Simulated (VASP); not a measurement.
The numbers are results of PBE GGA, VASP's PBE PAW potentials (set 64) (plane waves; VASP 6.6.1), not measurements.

VASP ran on this input.

**KPOINTS**
```
Automatic mesh
0
Gamma
10 10 10
0 0 0
```

File POSCAR:
```
Yb
1
    0.0000000000     2.7040520000     2.8140830000
    2.8162870000     0.0000000000     2.8140830000
    2.8162870000     2.7040520000     0.0000000000
Yb
1
Direct
  0.0000000000   0.0000000000   0.0000000000
```

**INCAR**
```
SYSTEM = Yb
PREC = Accurate; ENCUT = 400; LREAL = .FALSE.
LASPH = .TRUE.; NBANDS = 5
EDIFF = 1E-6; NELM = 100; ALGO = Normal
LMAXMIX = 6
ISMEAR = 1; SIGMA = 0.1
GGA = PE
ISIF = 2
LWAVE = .FALSE.; LCHARG = .FALSE.
```

POTCAR, in this order: Yb_2 (PBE.64 set). Program: vasp_std.

The resulting files:

### OSZICAR
```
       N       E                     dE             d eps       ncg     rms          rms(c)
DAV:   1     0.288236509679E+01    0.28824E+01   -0.39286E+03  1935   0.113E+03
DAV:   2    -0.135339951208E+01   -0.42358E+01   -0.41231E+01  1860   0.727E+01
DAV:   3    -0.143962121594E+01   -0.86222E-01   -0.82863E-01  2800   0.988E+00
DAV:   4    -0.144098264355E+01   -0.13614E-02   -0.13177E-02  2400   0.642E-01
DAV:   5    -0.144101802262E+01   -0.35379E-04   -0.35127E-04  2695   0.515E-02    0.730E+00
DAV:   6    -0.144941649100E+01   -0.83985E-02   -0.12928E-03  1975   0.534E-01    0.437E+00
DAV:   7    -0.145429788616E+01   -0.48814E-02   -0.28154E-03  1785   0.837E-01    0.539E-02
DAV:   8    -0.145432503044E+01   -0.27144E-04   -0.10409E-04  2590   0.153E-01    0.138E-02
DAV:   9    -0.145432887635E+01   -0.38459E-05   -0.59403E-06  2160   0.378E-02    0.431E-03
DAV:  10    -0.145432772495E+01    0.11514E-05   -0.21996E-06  1780   0.189E-02    0.371E-03
DAV:  11    -0.145432777010E+01   -0.45151E-07   -0.87436E-08  1000   0.398E-03
   1 F= -.14543278E+01 E0= -.14537816E+01  d E =-.163849E-02
```

OUTCAR:
```
------------------------ aborting loop because EDIFF is reached ----------------------------------------
  FORCE on cell =-STRESS in cart. coord.  units (eV):
  Direction    XX          YY          ZZ          XY          YZ          ZX
  --------------------------------------------------------------------------------------
  Total       -0.2661050     -0.2228120     -0.2644835      0.0000000      0.0000000      0.0000000
  in kB       -9.9472903     -8.3289507     -9.8866756      0.0000000      0.0000000      0.0000000
  external PRESSURE =      -9.3876389 kB  Pullay stress =       0.0000000 kB
  volume of cell :       42.86
      direct lattice vectors                 reciprocal lattice vectors
     0.000000000  2.704052000  2.814083000    -0.177538724  0.184907687  0.177677773
     2.816287000  0.000000000  2.814083000     0.177538724 -0.184907687  0.177677773
     2.816287000  2.704052000  0.000000000     0.177538724  0.184907687 -0.177677773
 POSITION                                       TOTAL-FORCE (eV/Angst)
 -----------------------------------------------------------------------------------
      0.00000      0.00000      0.00000         0.000000      0.000000      0.000000
 -----------------------------------------------------------------------------------
    total drift:                               -0.000000     -0.000000     -0.000000
  FREE ENERGIE OF THE ION-ELECTRON SYSTEM (eV)
  ---------------------------------------------------
  free  energy   TOTEN  =        -1.4543277701 eV

  energy  without entropy=       -1.4526892770  energy(sigma->0) =       -1.45378161
```
(Selected blocks of OUTCAR.)

The 4f electrons are frozen in the core of the potential (Yb_2, divalent Yb with a filled 4f shell), so the 4f levels are missing from the bands.

The crystal is fcc Yb with its cell strained from cubic to face-centred orthorhombic. The cell was not relaxed at this level. The run is one of a series of settings (NBANDS = 5 against the base run), some of them coarse on purpose. VASP warned that the highest band is occupied, so more bands are needed.
